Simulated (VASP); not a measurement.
These are PW91 GGA, VASP's PBE PAW potentials (set 64) (plane waves; VASP) values and carry that method's errors.

A VASP calculation is set up with these files.

POSCAR:
```
TiS2
3.417440
  0.4999998840  -0.8660253127   0.0000000000
  0.4999998840   0.8660253127   0.0000000000
  0.0000000000   0.0000000000   1.8628000342
Ti S
1 2
Cartesian
  0.0000000000   0.0000000000   0.0000000000
  0.4999998840   0.2886756816   0.4147061383
  0.4999998840  -0.2886756816   1.4480938958
```

INCAR:
```
ALGO = Normal
EDIFF = 1E-7
ENCUT = 520
GGA = 91
ICHARG = 11
ISMEAR = 0
LASPH = .True.
LCHARG = .False.
LMAXMIX = 4
LORBIT = 11
LREAL = .False.
LWAVE = .False.
NELM = 100
PREC = Accurate
SIGMA = 0.05
SYSTEM = TiS2
```

KPOINTS:
```
k-points along high-symmetry lines
10
Line-mode
Reciprocal
  0.000000   0.000000   0.000000 ! GAMMA
  0.500000  -0.000000   0.000000 ! M

  0.500000  -0.000000   0.000000 ! M
  0.333333   0.333333   0.000000 ! K

  0.333333   0.333333   0.000000 ! K
  0.000000   0.000000   0.000000 ! GAMMA

  0.000000   0.000000   0.000000 ! GAMMA
  0.000000   0.000000   0.500000 ! A

  0.000000   0.000000   0.500000 ! A
  0.500000  -0.000000   0.500000 ! L

  0.500000  -0.000000   0.500000 ! L
  0.333333   0.333333   0.500000 ! H

  0.333333   0.333333   0.500000 ! H
  0.000000   0.000000   0.500000 ! A

  0.500000  -0.000000   0.500000 ! L
  0.500000  -0.000000   0.000000 ! M

  0.333333   0.333333   0.500000 ! H
  0.333333   0.333333   0.000000 ! K
```

POTCAR, in this order: Ti_sv S (PBE.64 set). Program: vasp_std. Read from the step before: CHGCAR.

Output of the run:

**OSZICAR**
```
       N       E                     dE             d eps       ncg     rms          rms(c)
DAV:   1     0.199401313932E+03    0.19940E+03   -0.12137E+04  2888   0.149E+03
DAV:   2    -0.116730670446E+01   -0.20057E+03   -0.19861E+03  3376   0.374E+02
DAV:   3    -0.186787436019E+02   -0.17511E+02   -0.17253E+02  4776   0.103E+02
DAV:   4    -0.192005824530E+02   -0.52184E+00   -0.51487E+00  3616   0.175E+01
DAV:   5    -0.192259377723E+02   -0.25355E-01   -0.25320E-01  4536   0.308E+00
DAV:   6    -0.192262312876E+02   -0.29352E-03   -0.29348E-03  3688   0.321E-01
DAV:   7    -0.192262403588E+02   -0.90712E-05   -0.90710E-05  4656   0.468E-02
DAV:   8    -0.192262404825E+02   -0.12366E-06   -0.12300E-06  3792   0.503E-03
DAV:   9    -0.192262404858E+02   -0.32946E-08   -0.40512E-08  3304   0.837E-04
   1 F= -.19226240E+02 E0= -.19222180E+02  d E =-.812063E-02
```

**OUTCAR**
```
 val. band max:        4.1781401762   @ k =   0.0000   0.0000   0.0000

 cond. band min:       4.1893945172   @ k =   0.5000   0.0000   0.3333



 k-point     1 :       0.0000    0.0000    0.0000
  band No.  band energies     occupation
      1     -53.4148      2.00000
      2     -29.7539      2.00000
      3     -29.7036      2.00000
      4     -29.7036      2.00000
      5      -9.3817      2.00000
      6      -8.0428      2.00000
      7      -0.7219      2.00000
      8       1.3769      2.00000
      9       1.3769      2.00000
     10       3.4409      2.00000
     11       4.1781      1.23248
     12       4.1781      1.23232
     13       4.5793      0.00000
     14       4.5793      0.00000
     15       5.0592      0.00000
     16       7.6988      0.00000

 k-point     2 :       0.0556    0.0000    0.0000
  band No.  band energies     occupation
      1     -53.4144      2.00000
      2     -29.7531      2.00000
      3     -29.7074      2.00000
      4     -29.7045      2.00000
      5      -9.3460      2.00000
      6      -8.0327      2.00000
      7      -0.6791      2.00000
      8       1.2853      2.00000
      9       1.3902      2.00000
     10       3.4988      2.00000
     11       3.7999      2.00000
     12       3.9470      2.00000
     13       4.7113      0.00000
     14       4.8021      0.00000
     15       5.1321      0.00000
     16       7.5750      0.00000

 k-point     3 :       0.1111    0.0000    0.0000
  band No.  band energies     occupation
      1     -53.4134      2.00000
      2     -29.7510      2.00000
      3     -29.7183      2.00000
      4     -29.7069      2.00000
      5      -9.2411      2.00000
      6      -8.0034      2.00000
      7      -0.5528      2.00000
      8       1.0602      2.00000
      9       1.4266      2.00000
     10       3.1290      2.00000
     11       3.6018      2.00000
     12       3.6067      2.00000
     13       4.7391      0.00000
     14       5.1134      0.00000
...
```

The density is held fixed in this step, so its total energy and stress have no physical meaning. Without a dispersion term in the relaxation, distances and binding between the weakly bound layers, chains or molecules are unreliable, and so is what depends on them.

The compound is TiS2 in the 1T layered structure. It was relaxed first, which changed the volume by +12 %.
